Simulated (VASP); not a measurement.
Output of a VASP run:

**OUTCAR**
```
 ion  position               nearest neighbor table
   1  0.000  0.000  0.000-   4 3.01   5 3.01   4 3.01   5 3.01   5 3.01   4 3.01   2 3.61   3 3.61
                             2 3.61   3 3.61   2 3.61   3 3.61
   2  0.333  0.667  0.367-   5 2.73   5 2.73   5 2.73   4 2.83   3 3.16   3 3.16   3 3.16   1 3.61
                             1 3.61   1 3.61
   3  0.667  0.333  0.633-   4 2.73   4 2.73   4 2.73   5 2.83   2 3.16   2 3.16   2 3.16   1 3.61
                             1 3.61   1 3.61
   4  0.333  0.667  0.772-   3 2.73   3 2.73   3 2.73   2 2.83   1 3.01   1 3.01   1 3.01
   5  0.667  0.333  0.228-   2 2.73   2 2.73   2 2.73   3 2.83   1 3.01   1 3.01   1 3.01
  LATTYP: Found a hexagonal cell.
 ALAT       =     4.4125090000
 C/A-ratio  =     1.5844108193
 Subroutine PRICEL returns:
 Original cell was already a primitive cell.
 Subroutine GETGRP returns: Found 12 space group operations
The static configuration has the point symmetry D_3d.
The dynamic configuration has the point symmetry D_3d.
 Subroutine INISYM returns: Found 12 space group operations
 Subroutine IBZKPT returns following result:
 Found     28 irreducible k-points:

 Following reciprocal coordinates:
            Coordinates               Weight
  0.000000  0.000000  0.000000      1.000000
  0.142857 -0.000000  0.000000      6.000000
  0.285714 -0.000000  0.000000      6.000000
  0.428571 -0.000000  0.000000      6.000000
  0.142857  0.142857  0.000000      6.000000
  0.285714  0.142857  0.000000     12.000000
  0.428571  0.142857  0.000000      6.000000
  0.285714  0.285714  0.000000      6.000000
  0.000000  0.000000  0.250000      2.000000
  0.142857 -0.000000  0.250000      6.000000
  0.000000  0.142857  0.250000      6.000000
  0.285714 -0.000000  0.250000      6.000000
  0.000000  0.285714  0.250000      6.000000
  0.428571 -0.000000  0.250000      6.000000
  0.000000  0.428571  0.250000      6.000000
  0.142857  0.142857  0.250000     12.000000
  0.285714  0.142857  0.250000     12.000000
 -0.142857  0.428571  0.250000     12.000000
  0.428571  0.142857  0.250000     12.000000
  0.285714  0.285714  0.250000     12.000000
  0.000000  0.000000  0.500000      1.000000
  0.142857 -0.000000  0.500000      6.000000
  0.285714 -0.000000  0.500000      6.000000
  0.428571 -0.000000  0.500000      6.000000
  0.142857  0.142857  0.500000      6.000000
  0.285714  0.142857  0.500000     12.000000
  0.428571  0.142857  0.500000      6.000000
  0.285714  0.285714  0.500000      6.000000
   k-points           NKPTS =     28   k-points in BZ     NKDIM =     28   number of bands    NBANDS=     12
   number of dos      NEDOS =    301   number of ions     NIONS =      5
   total plane-waves  NPLWV =  31360
   dimension x,y,z NGX =    28 NGY =   28 NGZ =   40
   dimension x,y,z NGXF=    56 NGYF=   56 NGZF=   80
   ions per type =               3   2
   PREC   = accura    normal or accurate (medium, high low for compatibility)
   ISTART =      0    job   : 0-new  1-cont  2-samecut
   ICHARG =      2    charge: 1-file 2-atom 10-const
   ISPIN  =      1    spin polarized calculation?
   LNONCOLLINEAR =      F non collinear calculations
   LSORBIT =      F    spin-orbit coupling
   INIWAV =      1    electr: 0-lowe 1-rand  2-diag
   ENCUT  =  300.0 eV  22.05 Ry    4.70 a.u.   6.23  6.23  9.87*2*pi/ulx,y,z
   NELM   =    100;   NELMIN=  2; NELMDL= -5     # of ELM steps
   EDIFF  = 0.1E-05   stopping-criterion for ELM
   LREAL  =      F    real-space projection
   NLSPLINE    = F    spline interpolate recip. space projectors
   LMAXMIX     =    4 max onsite mixed and CHGCAR
   VOSKOWN=      0    Vosko Wilk Nusair interpolation
   EDIFFG = 0.1E-04   stopping-criterion for IOM
   NSW    =      0    number of steps for IOM
   NBLOCK =      1;   KBLOCK =      1    inner block; outer block
   IBRION =     -1    ionic relax: 0-MD 1-quasi-New 2-CG
   NFREE  =      0    steps in history (QN), initial steepest desc. (CG)
   ISIF   =      2    stress and relaxation
   ISYM   =      2    0-nonsym 1-usesym 2-fastsym
   TEIN   =    0.0    initial temperature
   TEBEG  =    0.0;   TEEND  =   0.0 temperature during run
...
```

File OSZICAR:
```
       N       E                     dE             d eps       ncg     rms          rms(c)
DAV:   1     0.358136703325E+02    0.35814E+02   -0.38817E+03   672   0.645E+02
DAV:   2    -0.120955330193E+02   -0.47909E+02   -0.43478E+02   844   0.116E+02
DAV:   3    -0.148236113464E+02   -0.27281E+01   -0.25912E+01   852   0.302E+01
DAV:   4    -0.148621932557E+02   -0.38582E-01   -0.38556E-01   772   0.411E+00
DAV:   5    -0.148628037563E+02   -0.61050E-03   -0.61008E-03   828   0.567E-01    0.472E+00
DAV:   6    -0.144261941979E+02    0.43661E+00   -0.57058E-01   724   0.361E+00    0.302E+00
DAV:   7    -0.143292116040E+02    0.96983E-01   -0.46372E-01   788   0.337E+00    0.108E+00
DAV:   8    -0.143279504757E+02    0.12611E-02   -0.24031E-02   736   0.946E-01    0.844E-02
DAV:   9    -0.143279348533E+02    0.15622E-04   -0.45153E-04   816   0.159E-01    0.261E-02
DAV:  10    -0.143279781859E+02   -0.43333E-04   -0.74398E-05   728   0.559E-02    0.636E-03
DAV:  11    -0.143279797256E+02   -0.15397E-05   -0.92537E-06   812   0.178E-02    0.510E-03
DAV:  12    -0.143279799918E+02   -0.26622E-06   -0.12694E-06   524   0.702E-03
   1 F= -.14327980E+02 E0= -.14327662E+02  d E =-.636415E-03
```

**OUTCAR**
```
------------------------ aborting loop because EDIFF is reached ----------------------------------------
  FORCE on cell =-STRESS in cart. coord.  units (eV):
  Direction    XX          YY          ZZ          XY          YZ          ZX
  --------------------------------------------------------------------------------------
  Total        5.3844718      5.3844693      4.9209704      0.0000007      0.0000000      0.0000000
  in kB       73.1810345     73.1810005     66.8815286      0.0000096      0.0000000      0.0000000
  external PRESSURE =      71.0811879 kB  Pullay stress =       0.0000000 kB
  volume of cell :      117.88
      direct lattice vectors                 reciprocal lattice vectors
     4.412509000  0.000000000  0.000000000     0.226628433  0.130843988  0.000000000
    -2.206254000  3.821344000  0.000000000     0.000000000  0.261688034  0.000000000
     0.000000000  0.000000000  6.991227000     0.000000000  0.000000000  0.143036408
 POSITION                                       TOTAL-FORCE (eV/Angst)
 -----------------------------------------------------------------------------------
      0.00000      0.00000      0.00000        -0.000000      0.000000      0.000000
     -0.00000      2.54756      2.56312        -0.000000      0.000000      0.054707
      2.20626      1.27378      4.42810        -0.000000      0.000000     -0.054707
     -0.00000      2.54756      5.39632         0.000000      0.000000      0.465062
      2.20626      1.27378      1.59491         0.000000     -0.000000     -0.465062
 -----------------------------------------------------------------------------------
    total drift:                               -0.000000     -0.000000      0.000000
  FREE ENERGIE OF THE ION-ELECTRON SYSTEM (eV)
  ---------------------------------------------------
  free  energy   TOTEN  =       -14.3279799918 eV

  energy  without entropy=      -14.3273435764  energy(sigma->0) =      -14.32766178
```
(Selected blocks of OUTCAR.)

**POSCAR**
```
Mg3Sb2
1
    4.4125090000     0.0000000000     0.0000000000
   -2.2062540000     3.8213440000     0.0000000000
    0.0000000000     0.0000000000     6.9912270000
Mg Sb
3 2
Direct
  0.0000000000   0.0000000000   0.0000000000
  0.3333330000   0.6666670000   0.3666200000
  0.6666670000   0.3333330000   0.6333800000
  0.3333330000   0.6666670000   0.7718700000
  0.6666670000   0.3333330000   0.2281300000
```

### Question
Write an INCAR and KPOINTS that could have produced this output.

### Answer
One answer among several that fit: the input of the run itself, PBE GGA, plane waves, VASP's PBE PAW potentials (set 64).

**KPOINTS**
```
Automatic mesh
0
gamma
7 7 4
```

INCAR:
```
SYSTEM = Mg3Sb2
PREC = Accurate; ENCUT = 300; LREAL = .False.
LASPH = .True.
EDIFF = 1E-6; NELM = 100; ALGO = Normal
LMAXMIX = 4
ISMEAR = -1; SIGMA = 0.05
GGA = PE
ISIF = 2
LWAVE = .False.; LCHARG = .False.
```

POTCAR, in this order: Mg Sb (PBE.64 set). Program: vasp_std.

The structure comes from a computed database's Mg3Sb2 entry; how it stands against other phases isn't given here. The cell was not relaxed at this level, and its volume differs by -5.9 % from the start's.
